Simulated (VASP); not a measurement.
Output of a VASP run:

### OSZICAR
```
...
DAV:   2    -0.433549677893E+02    0.33566E+00   -0.22684E+00  1460   0.785E+00    0.245E+00
DAV:   3    -0.432711042602E+02    0.83864E-01   -0.33796E-01  1479   0.314E+00    0.905E-01
DAV:   4    -0.432441093699E+02    0.26995E-01   -0.10216E-01  1462   0.154E+00    0.533E-01
DAV:   5    -0.432416359078E+02    0.24735E-02   -0.11906E-02  1534   0.515E-01    0.972E-02
DAV:   6    -0.432416473549E+02   -0.11447E-04   -0.92650E-04  1485   0.137E-01    0.527E-02
DAV:   7    -0.432416999468E+02   -0.52592E-04   -0.96471E-05  1545   0.500E-02    0.166E-02
DAV:   8    -0.432417063380E+02   -0.63912E-05   -0.14577E-05  1409   0.211E-02    0.500E-03
DAV:   9    -0.432417077401E+02   -0.14022E-05   -0.21698E-06  1464   0.688E-03    0.358E-03
DAV:  10    -0.432417083811E+02   -0.64093E-06   -0.10325E-06  1310   0.548E-03    0.821E-04
DAV:  11    -0.432417083823E+02   -0.12215E-08   -0.71117E-08   916   0.161E-03
   5 F= -.43241708E+02 E0= -.43241708E+02  d E =-.656293E-01
       N       E                     dE             d eps       ncg     rms          rms(c)
DAV:   1    -0.432456501099E+02   -0.39417E-02   -0.21851E-01  1240   0.289E+00    0.394E-01
DAV:   2    -0.432428258609E+02    0.28242E-02   -0.16791E-02  1365   0.679E-01    0.208E-01
DAV:   3    -0.432421953438E+02    0.63052E-03   -0.20823E-03  1527   0.260E-01    0.770E-02
DAV:   4    -0.432419951632E+02    0.20018E-03   -0.79524E-04  1446   0.136E-01    0.390E-02
DAV:   5    -0.432419839001E+02    0.11263E-04   -0.86501E-05  1506   0.420E-02    0.933E-03
DAV:   6    -0.432419831462E+02    0.75391E-06   -0.10231E-05  1546   0.146E-02    0.484E-03
DAV:   7    -0.432419834550E+02   -0.30880E-06   -0.89856E-07  1267   0.493E-03    0.176E-03
DAV:   8    -0.432419835179E+02   -0.62949E-07   -0.14040E-07   895   0.230E-03
   6 F= -.43241984E+02 E0= -.43241984E+02  d E =-.659044E-01
       N       E                     dE             d eps       ncg     rms          rms(c)
DAV:   1    -0.432426110175E+02   -0.62756E-03   -0.10588E-01  1275   0.180E+00    0.282E-01
DAV:   2    -0.432423416131E+02    0.26940E-03   -0.71864E-03  1416   0.367E-01    0.126E-01
DAV:   3    -0.432422103528E+02    0.13126E-03   -0.16649E-03  1523   0.208E-01    0.114E-01
DAV:   4    -0.432421118056E+02    0.98547E-04   -0.32445E-04  1547   0.859E-02    0.527E-02
DAV:   5    -0.432421068472E+02    0.49584E-05   -0.48288E-05  1630   0.321E-02    0.117E-02
DAV:   6    -0.432421059181E+02    0.92910E-06   -0.62724E-06  1452   0.140E-02    0.483E-03
DAV:   7    -0.432421057659E+02    0.15221E-06   -0.15229E-06  1423   0.464E-03    0.211E-03
DAV:   8    -0.432421057251E+02    0.40737E-07   -0.16138E-07   960   0.228E-03
   7 F= -.43242106E+02 E0= -.43242106E+02  d E =-.122207E-03
       N       E                     dE             d eps       ncg     rms          rms(c)
DAV:   1    -0.432424954270E+02   -0.38966E-03   -0.22264E-02  1275   0.824E-01    0.130E-01
DAV:   2    -0.432424424606E+02    0.52966E-04   -0.14859E-03  1416   0.167E-01    0.571E-02
DAV:   3    -0.432424173958E+02    0.25065E-04   -0.33291E-04  1500   0.936E-02    0.518E-02
DAV:   4    -0.432423983222E+02    0.19074E-04   -0.64440E-05  1508   0.386E-02    0.244E-02
DAV:   5    -0.432423978277E+02    0.49445E-06   -0.10852E-05  1667   0.150E-02    0.534E-03
DAV:   6    -0.432423975141E+02    0.31365E-06   -0.11959E-06  1453   0.613E-03    0.229E-03
DAV:   7    -0.432423975611E+02   -0.47072E-07   -0.33727E-07  1161   0.234E-03
   8 F= -.43242398E+02 E0= -.43242398E+02  d E =-.414043E-03
```

OUTCAR:
```
------------------------ aborting loop because EDIFF is reached ----------------------------------------
  FORCE on cell =-STRESS in cart. coord.  units (eV):
  Direction    XX          YY          ZZ          XY          YZ          ZX
  --------------------------------------------------------------------------------------
  Total       -0.5479609     -0.5479610     -0.5513446      0.0000000      0.0000000     -0.0000000
  in kB       -6.8035899     -6.8035912     -6.8456016      0.0000000      0.0000000     -0.0000000
  external PRESSURE =      -6.8175942 kB  Pullay stress =       0.0000000 kB
  volume of cell :      129.04
      direct lattice vectors                 reciprocal lattice vectors
     1.639736173 -2.840106640 -0.000000000     0.304927102 -0.176049727  0.000000000
     1.639736173  2.840106640 -0.000000000     0.304927102  0.176049727  0.000000000
    -0.000000000 -0.000000000 13.854263052     0.000000000  0.000000000  0.072179949
  FREE ENERGIE OF THE ION-ELECTRON SYSTEM (eV)
  ---------------------------------------------------
  free  energy   TOTEN  =       -43.2423975611 eV

  energy  without entropy=      -43.2423975611  energy(sigma->0) =      -43.24239756

 reached required accuracy - stopping structural energy minimisation
```
(Selected blocks of OUTCAR.)

File POSCAR:
```
MoSe2
1
    1.6688275321    -2.8904944980     0.0000000000
    1.6688275321     2.8904944980     0.0000000000
    0.0000000000     0.0000000000    13.3754514992
Mo Se
2 4
Direct
  0.3333330000   0.6666670000   0.2500000000
  0.6666670000   0.3333330000   0.7500000000
  0.3333330000   0.6666670000   0.8769451380
  0.6666670000   0.3333330000   0.3769451380
  0.6666670000   0.3333330000   0.1230548620
  0.3333330000   0.6666670000   0.6230548620
```

Write an INCAR and KPOINTS that could have produced this output.

One answer among several that fit: the input of the run itself, PBEsol GGA, plane waves, VASP's PBE PAW potentials (set 64).

**INCAR**
```
SYSTEM  =  MoSe2
PREC  =  Accurate; ENCUT  =  520; LREAL  =  F
LASPH  =  T
EDIFF  =  1E-7; NELM  =  100; ALGO  =  Normal
LMAXMIX  =  4
ISMEAR  =  0; SIGMA  =  0.05
GGA  =  PS
IBRION  =  2; NSW  =  30; ISIF  =  4
EDIFFG  =  -0.01
LWAVE  =  F; LCHARG  =  F
```

File KPOINTS:
```
Automatic mesh
0
Gamma
8 8 2
0 0 0
```

POTCAR, in this order: Mo_sv Se (PBE.64 set). Program: vasp_std.

Without a dispersion term in the relaxation, distances and binding between the weakly bound layers, chains or molecules are unreliable, and so is what depends on them.

The compound is MoSe2 in the 2H layered structure. This cell is one point of a volume scan, at 1.06 of the reference volume. Symmetry was kept, so distortions that lower it aren't found.
